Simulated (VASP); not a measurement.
# LaAu2 (P1) in VASP: single point with PBE

Aim: the single point of LaAu2 with PBE.

All numbers are computed with VASP 6.6.1; they aren't measurements. Logs are shortened: lines on timing, memory, paths and dates and some standing lists are left out, and cuts for length are marked.

## (1) The cell of the first run

The typed cell holds 6 atoms: a = 5.583 Å, b = 5.538 Å, c = 5.644 Å, α = 58.54°, β = 61.00°, γ = 59.64°.

## (2) Single point, PBE

INCAR

```
ALGO = Normal
EDIFF = 1E-6
ENCUT = 500
GGA = PE
GGA_COMPAT = False
ISIF = 2
ISMEAR = -1
LASPH = True
LCHARG = True
LELF = True
LMAXMIX = 6
LREAL = False
LVHAR = True
LWAVE = False
NBANDS = 42
NELM = 200
PREC = Accurate
SIGMA = 0.0238
```

KPOINTS

```
Automatic mesh
0
Gamma
  4 4 4
  0.5 0.5 0.5
```

POSCAR

```
LaAu2
1.0
   -0.0163725100      3.9256053000      3.9703477500
    3.9585636500      0.0814339300      3.8725422900
    4.0556609900      3.9248971900     -0.0156644000
La Au
2 4
Direct
    0.0070940000      0.0104530000      0.0154280000
    0.1989430000      0.2383070000      0.3097290000
    0.6012570000      0.6659320000      0.5930170000
    0.1273970000      0.6074020000      0.6517190000
    0.6340800000      0.6177090000      0.1349800000
    0.6018230000      0.1276780000      0.6399230000
```

Potentials or basis: VASP PAW PBE potentials, release 64 (La, Au).

Started as:

```
$ cat potpaw_PBE.64/La/POTCAR potpaw_PBE.64/Au/POTCAR > POTCAR
$ mpirun -np 1 vasp_std > vasp.out
```

OUTCAR:

```text
EDIFF = 1E-6
   ENCUT = 500
   GGA = PE
   ISIF = 2
   ISMEAR = -1
   LASPH = True
   LREAL = False
   NELM = 200
   PREC = Accurate

 ion  position               nearest neighbor table
   1  0.007  0.010  0.015-   4 3.07   6 3.14   5 3.17   3 3.18   5 3.24   2 3.25   2 3.28   4 3.28
                             3 3.32   6 3.34   5 3.35   4 3.40   6 3.43   2 3.45   3 3.45
   2  0.199  0.238  0.310-   3 2.94   5 3.08   4 3.12   6 3.13   3 3.18   6 3.22   1 3.25   4 3.26
                             1 3.28   4 3.29   5 3.39   1 3.45   5 3.46   6 3.54
   3  0.601  0.666  0.593-   5 2.65   4 2.67   6 2.71   6 2.85   2 2.94   4 2.95   5 3.02   2 3.18
                             1 3.18   1 3.32   1 3.45
   4  0.127  0.607  0.652-   6 2.64   3 2.67   5 2.78   6 2.89   5 2.92   3 2.95   1 3.07   2 3.12
                             2 3.26   1 3.28   2 3.29   1 3.40
   5  0.634  0.618  0.135-   3 2.65   6 2.73   6 2.75   4 2.78   4 2.92   3 3.02   2 3.08   1 3.17
                             1 3.24   1 3.35   2 3.39   2 3.46
   6  0.602  0.128  0.640-   4 2.64   3 2.71   5 2.73   5 2.75   3 2.85   4 2.89   2 3.13   1 3.14
                             2 3.22   1 3.34   1 3.43   2 3.54

  LATTYP: Found a triclinic cell.
 ALAT       =     9.6349901565
 B/A-ratio  =     0.5857697753
 C/A-ratio  =     0.8157561873
 COS(alpha) =     0.0058813506
 COS(beta)  =     0.4029082365
 COS(gamma) =     0.8715411127

  Lattice vectors:

 A1 = (   4.1527583300,   7.7683604500,  -3.9038710900)
 A2 = (   4.0556609900,   3.9248971900,  -0.0156644000)
 A3 = (   0.1134698500,  -0.0821420400,  -7.8585544400)

Analysis of symmetry for initial positions (statically):
=====================================================================
 Subroutine PRICEL returns:
 Original cell was already a primitive cell.

 Routine SETGRP: Setting up the symmetry group for a
 triclinic supercell.

 Subroutine GETGRP returns: Found  1 space group operations
 (whereof  1 operations were pure point group operations)
 out of a pool of  2 trial point group operations.

The static configuration has the point symmetry C_1 .

Analysis of symmetry for dynamics (positions and initial velocities):
=====================================================================
 Subroutine PRICEL returns:
 Original cell was already a primitive cell.

 Routine SETGRP: Setting up the symmetry group for a
 triclinic supercell.

 Subroutine GETGRP returns: Found  1 space group operations
 (whereof  1 operations were pure point group operations)
 out of a pool of  2 trial point group operations.

The dynamic configuration has the point symmetry C_1 .

 Subroutine INISYM returns: Found  1 space group operations
 (whereof  1 operations are pure point group operations),
 and found     1 'primitive' translations

----------------------------------------------------------------------------------------

                                     Primitive cell

  volume of cell :     122.5226

  direct lattice vectors                    reciprocal lattice vectors
    -0.016372510  3.925605300  3.970347750    -0.124063710  0.128692418  0.124113342
     3.958563650  0.081433930  3.872542290     0.127688291 -0.131421718  0.130467254
     4.055660990  3.924897190 -0.015664400     0.121436811  0.128794851 -0.126842674

  length of vectors
     5.583395587  5.538360899  5.643886019     0.217618162  0.224939263  0.217770697

  position of ions in fractional coordinates (direct lattice)
     0.007094000  0.010453000  0.015428000
     0.198943000  0.238307000  0.309729000
     0.601257000  0.665932000  0.593017000
     0.127397000  0.607402000  0.651719000
     0.634080000  0.617709000  0.134980000
     0.601823000  0.127678000  0.639923000

  ion indices of the primitive-cell ions
   primitive index   ion index
                 1           1
                 2           2
                 3           3
                 4           4
                 5           5
                 6           6

----------------------------------------------------------------------------------------

 KPOINTS: Automatic mesh

Automatic generation of k-mesh.
 Grid dimensions read from file:
 generate k-points for:    4    4    4

 Generating k-lattice:

  Cartesian coordinates                     Fractional coordinates (reciprocal lattice)
    -0.031015928  0.032173105  0.031028335     0.250000000  0.000000000 -0.000000000
     0.031922073 -0.032855429  0.032616814     0.000000000  0.250000000  0.000000000
     0.030359203  0.032198713 -0.031710668     0.000000000  0.000000000  0.250000000

  Length of vectors
     0.054404540  0.056234816  0.054442674

  Shift w.r.t. Gamma in fractional coordinates (k-lattice)
     0.500000000  0.500000000  0.500000000

 Subroutine IBZKPT returns following result:
 ===========================================

 Found     32 irreducible k-points:

 Following reciprocal coordinates:
            Coordinates               Weight
  0.125000  0.125000  0.125000      2.000000
  0.375000  0.125000  0.125000      2.000000
 -0.375000  0.125000  0.125000      2.000000
 -0.125000  0.125000  0.125000      2.000000
  0.125000  0.375000  0.125000      2.000000
  0.375000  0.375000  0.125000      2.000000
[... 16 lines left out ...]
 -0.375000  0.375000  0.375000      2.000000
 -0.125000  0.375000  0.375000      2.000000
 [... further k-points ...]
   k-points           NKPTS =     32   k-points in BZ     NKDIM =     32   number of bands    NBANDS=     42
   number of dos      NEDOS =    301   number of ions     NIONS =      6
   total plane-waves  NPLWV =  70560
   dimension x,y,z NGX =    42 NGY =   40 NGZ =   42
   dimension x,y,z NGXF=    84 NGYF=   80 NGZF=   84
   ions per type =               2   4
   NGX,Y,Z   is equivalent  to a cutoff of  12.51, 12.01, 12.37 a.u.
   NGXF,Y,Z  is equivalent  to a cutoff of  25.01, 24.01, 24.74 a.u.
 SYSTEM =  unknown system
   PREC   = accura    normal or accurate (medium, high low for compatibility)
   ISTART =      0    job   : 0-new  1-cont  2-samecut
   ICHARG =      2    charge: 1-file 2-atom 10-const
   ISPIN  =      1    spin polarized calculation?
   LNONCOLLINEAR =      F non collinear calculations
   LSORBIT =      F    spin-orbit coupling
   LASPH  =      T    aspherical Exc in radial PAW
   ENCUT  =  500.0 eV  36.75 Ry    6.06 a.u.  10.18 10.10 10.29*2*pi/ulx,y,z
   NELM   =    200;   NELMIN=  2; NELMDL= -5     # of ELM steps
   EDIFF  = 0.1E-05   stopping-criterion for ELM
   LREAL  =      F    real-space projection
   EDIFFG = 0.1E-04   stopping-criterion for IOM
   NSW    =      0    number of steps for IOM
   IBRION =     -1    ionic relax: 0-MD 1-quasi-New 2-CG
   NFREE  =      0    steps in history (QN), initial steepest desc. (CG)
   ISIF   =      2    stress and relaxation
   ISYM   =      2    0-nonsym 1-usesym 2-fastsym
   POTIM  = 0.5000    time-step for ionic-motion
   TEBEG  =    0.0;   TEEND  =   0.0 temperature during run
   PSTRESS=    0.0 pullay stress
   NELECT =      66.0000    total number of electrons
   NUPDOWN=      -1.0000    fix difference up-down
   EMIN   =  10.00;   EMAX   =-10.00  energy-range for DOS
   EFERMI =   0.00;   METHOD = LEGACY
   ISMEAR =    -1;   SIGMA  =   0.02  broadening in eV -4-tet -1-fermi 0-gaus
   EFERMI_NEDOS =   21; number of points for ismear=-14 and -15
   IALGO  =     38    algorithm
   IMIX   =      4    mixing-type and parameters
     AMIX     =   0.40;   BMIX     =  1.00
     AMIX_MAG =   1.60;   BMIX_MAG =  1.00
  volume/ion in A,a.u.               =      20.42       137.80
  Fermi-wavevector in a.u.,A,eV,Ry     =   1.332041  2.517192 24.141251  1.774332
  Thomas-Fermi vector in A             =   2.461006
   LORBIT       =      0    0 simple, 1 ext, 2 COOP (PROOUT), +10 PAW based schemes
   GGA     = PE    functional components
   LHFCALC =     F    Hartree Fock is set to
   AEXX    =    0.0000 exact exchange contribution
   IVDW    =     0    specifies the selected vdW correction
   LEPSILON=     F    determine dielectric tensor
   LRPA    =     F    only Hartree local field effects (RPA)
 non-spin polarized calculation
  energy-cutoff  :      500.00
  volume of cell :      122.52
 maximum number of plane-waves:      3126
 NGX is ok and might be reduce to    42
   NGX = 21   NGY = 21   NGZ = 21

 number of electron      66.0000000 magnetization

 Free energy of the ion-electron system (eV)
  ---------------------------------------------------
  ext. energy  EPLUGINS =         0.00000000
  ---------------------------------------------------
  free energy    TOTEN  =       -24.85610783 eV

  energy without entropy =      -24.84058678  energy(sigma->0) =      -24.84834730

 E-fermi :  10.8859     XC(G=0): -11.8825

 val. band max:       10.8852767977   @ k =  -0.1250   0.1250   0.1250
 cond. band min:      10.8954434720   @ k =   0.3750  -0.1250   0.1250
 fundamental gap:      0.0101666744
 Fermi energy:        10.8858680579

 k-point     1 :       0.1250    0.1250    0.1250
  band No.  band energies     occupation
      1     -22.1437      2.00000
      2     -21.7577      2.00000
      3      -6.6221      2.00000
      4      -6.3546      2.00000
      5      -6.0272      2.00000
      6      -5.7300      2.00000
[... 34 lines left out ...]
     41      12.5725      0.00000
     42      12.6836      0.00000

 k-point     2 :       0.3750    0.1250    0.1250
  band No.  band energies     occupation
      1     -22.1201      2.00000
      2     -21.7803      2.00000
      3      -6.6454      2.00000
      4      -6.3633      2.00000
      5      -6.1286      2.00000
      6      -5.6783      2.00000
[... 34 lines left out ...]
     41      12.6827      0.00000
     42      12.7752      0.00000

 k-point     3 :      -0.3750    0.1250    0.1250
  band No.  band energies     occupation
      1     -22.1060      2.00000
      2     -21.7936      2.00000
      3      -6.6520      2.00000
      4      -6.3931      2.00000
      5      -6.1949      2.00000
      6      -5.6265      2.00000
[... 34 lines left out ...]
     41      12.6203      0.00000
     42      12.6861      0.00000

 k-point     4 :      -0.1250    0.1250    0.1250
  band No.  band energies     occupation
      1     -22.1311      2.00000
      2     -21.7695      2.00000
      3      -6.6260      2.00000
      4      -6.3730      2.00000
      5      -6.0515      2.00000
      6      -5.7482      2.00000
[... 844 lines left out ...]
     41      12.7154      0.00000
     42      12.8275      0.00000

 k-point    23 :      -0.3750    0.3750    0.3750
  band No.  band energies     occupation
      1     -22.0294      2.00000
      2     -21.8752      2.00000
      3      -6.6131      2.00000
      4      -6.4650      2.00000
      5      -6.0485      2.00000
      6      -5.7484      2.00000
[... 34 lines left out ...]
     41      12.7207      0.00000
     42      12.7520      0.00000

 k-point    24 :      -0.1250    0.3750    0.3750
  band No.  band energies     occupation
      1     -22.0250      2.00000
      2     -21.8791      2.00000
      3      -6.6028      2.00000
      4      -6.4644      2.00000
      5      -5.9487      2.00000
      6      -5.8913      2.00000
[... 34 lines left out ...]
     41      12.6805      0.00000
     42      12.7268      0.00000

 [... further k-points ...]

------------------------ aborting loop because EDIFF is reached ----------------------------------------

  FORCE on cell =-STRESS in cart. coord.  units (eV):
  Direction    XX          YY          ZZ          XY          YZ          ZX
  --------------------------------------------------------------------------------------
  -------------------------------------------------------------------------------------
  Total       12.4175956     13.3035235     13.4104586     -0.9407567     -0.3382404      0.6817721
  in kB      162.3797832    173.9646976    175.3630435    -12.3018878     -4.4230301      8.9152524
  external PRESSURE =     170.5691748 kB  Pullay stress =       0.0000000 kB

 VOLUME and BASIS-vectors are now :
 -----------------------------------------------------------------------------
  energy-cutoff  :      500.00
  volume of cell :      122.52
      direct lattice vectors                 reciprocal lattice vectors
    -0.016372510  3.925605300  3.970347750    -0.124063710  0.128692418  0.124113342
     3.958563650  0.081433930  3.872542290     0.127688291 -0.131421718  0.130467254
     4.055660990  3.924897190 -0.015664400     0.121436811  0.128794851 -0.126842674

 POSITION                                       TOTAL-FORCE (eV/Angst)
 -----------------------------------------------------------------------------------
      0.10383      0.08925      0.06840        -0.177538     -0.347194     -0.674598
      2.19625      2.01603      1.70788        -0.262995     -0.286713      1.055775
      5.03137      4.74206      4.95676         0.520615      1.989263     -0.085676
      5.04550      3.10750      2.84779         0.662433     -1.203006     -0.430369
      2.98229      3.06923      4.90751        -0.594792     -1.199161     -0.022819
      3.09088      4.88455      2.87386        -0.147722      1.046810      0.157687
 -----------------------------------------------------------------------------------
    total drift:                                0.000471     -0.000782     -0.000845

  FREE ENERGIE OF THE ION-ELECTRON SYSTEM (eV)
  ---------------------------------------------------
  free  energy   TOTEN  =       -24.8561078301 eV

  energy  without entropy=      -24.8405867782  energy(sigma->0) =      -24.84834730
```

Wall time 4.2 min (1 thread of Intel Xeon (Emerald Rapids), shared host); peak memory 0.34 GiB.

What came out:

```yaml
Free_energy: -24.8561 eV
Pressure: 17.1 GPa
Largest_force: 2.058 eV/Å
Band_gap_on_the_k_mesh: zero (bands 33 and 34 overlap by 0.67 eV)
```

Forces in eV/Å, atoms in the order of the input:
```
La  -0.178 -0.347 -0.675
La  -0.263 -0.287  1.056
Au   0.521  1.989 -0.086
Au   0.662 -1.203 -0.430
Au  -0.595 -1.199 -0.023
Au  -0.148  1.047  0.158
```

Stress tensor (GPa, compression positive):
```
16.24 -1.23  0.89
-1.23 17.40 -0.44
 0.89 -0.44 17.54
```

Caveat: the cell stands under pressure; spin-orbit coupling is left out, which moves the levels of the heavy elements; forces of over 1 eV/Å act on the atoms, so gaps and moduli don't describe the material at rest.
